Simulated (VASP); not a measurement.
A VASP calculation is set up with these files.

POSCAR:
```
KF
1
   -0.0406546004     2.7103066905     2.7103066905
    2.7103066905    -0.0406546004     2.7103066905
    2.6696520902     2.6696520902     0.0000000000
K F
1 1
Direct
  0.0000000000   0.0000000000   0.0000000000
  0.5000000000   0.5000000000   0.5000000000
```

INCAR:
```
ENCUT  =  600   ! plane-wave cut-off (eV)
SIGMA  =  0.05   ! width (eV)
LASPH  =  .TRUE.   ! aspherical one-centre terms
NELM  =  100
ISIF  =  2
EDIFF  =  1E-7   ! SCF stop (eV)
SYSTEM  =  KF
NSW  =  30   ! most ionic steps
GGA  =  PE   ! PBE
ISMEAR  =  0
LWAVE  =  .FALSE.
LCHARG  =  .FALSE.
ALGO  =  Normal
EDIFFG  =  -0.01
PREC  =  Accurate
IBRION  =  2   ! conjugate gradients
LREAL  =  .FALSE.   ! projection in real space or not
```

KPOINTS:
```
Automatic mesh
0
gamma
8 8 8
0 0 0
```

POTCAR, in this order: K_sv F (PBE.64 set). Program: vasp_std.

Task: Write an equivalent input for the unnamed code.

Result: One equivalent input (not run):
Unnamed-code input:
```yaml
crystal:
  lattice:
    - [-0.0406546, 2.7103067, 2.7103067]
    - [2.7103067, -0.0406546, 2.7103067]
    - [2.6696521, 2.6696521, 0.0000000]
  atoms:
    - { symbol: K, position: [0.0000000, 0.0000000, 0.0000000] }
    - { symbol: F, position: [0.5000000, 0.5000000, 0.5000000] }
kpoints:
  mp_grid: { grid: [8, 8, 8] }
hamiltonian:
  xc: pbe
  pseudopotentials: { kind: paw }
scf:
  occupations: { method: gaussian, width: 0.05 }
  max_iter: 100
relax:
  max_steps: 30
  f_tol: 0.01
output: { forces: true, stress: true, eigenvalues: true }
```
Limits of the translation: each code has its own PAW files, so the cut-off isn't converted (ENCUT is set for VASP's; basis.ecutwfc is left out, and the unnamed code then takes the one that its files recommend); the unnamed code stops its SCF on the density residual and VASP on the energy change (EDIFF).

The compound is KF in the rock salt structure. This cell was strained or had an atom moved on purpose.
